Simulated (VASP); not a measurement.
Here is the system:

```
Pt
1.0
    5.60979     0.00000     0.00000
    2.80490     4.85822     0.00000
    0.00000     0.00000    21.03744
Pt
16
Direct
  0.00000   0.00000   0.33642
  0.50000   0.00000   0.33642
  0.00000   0.50000   0.33642
  0.50000   0.50000   0.33642
  0.16667   0.16667   0.44605
  0.66667   0.16667   0.44605
  0.16667   0.66667   0.44605
  0.66667   0.66667   0.44605
  0.83333   0.33333   0.55395
  0.33333   0.33333   0.55395
  0.83333   0.83333   0.55395
  0.33333   0.83333   0.55395
  0.00000   0.00000   0.66358
  0.50000   0.00000   0.66358
  0.00000   0.50000   0.66358
  0.50000   0.50000   0.66358
```

Calculation: PBE GGA, VASP's PBE PAW potentials (set 64) (plane waves; VASP). Run with PREC = Normal, 400 eV cut-off, 5×5×1 Γ-centred mesh, first-order Methfessel-Paxton smearing of 0.10 eV, potentials Pt.

Unless said otherwise, spin-orbit coupling is left out, though it shifts the bands of the heavy elements here.

Task: What does the run give for the energy per atom (σ→0), band gap (on the k-mesh) with the smallest direct gap where there is one?

Result: 
| Property | Result |
|---|---|
| band gap (on the k-mesh) | none (metal, semimetal or under 0.01 eV) |
| energy per atom (σ→0) | -5.780 eV/atom |

The absolute energy has meaning only against runs of the same code, potentials and settings.

The cell is a thin slab with vacuum, built from Pt (fcc): (111) face.
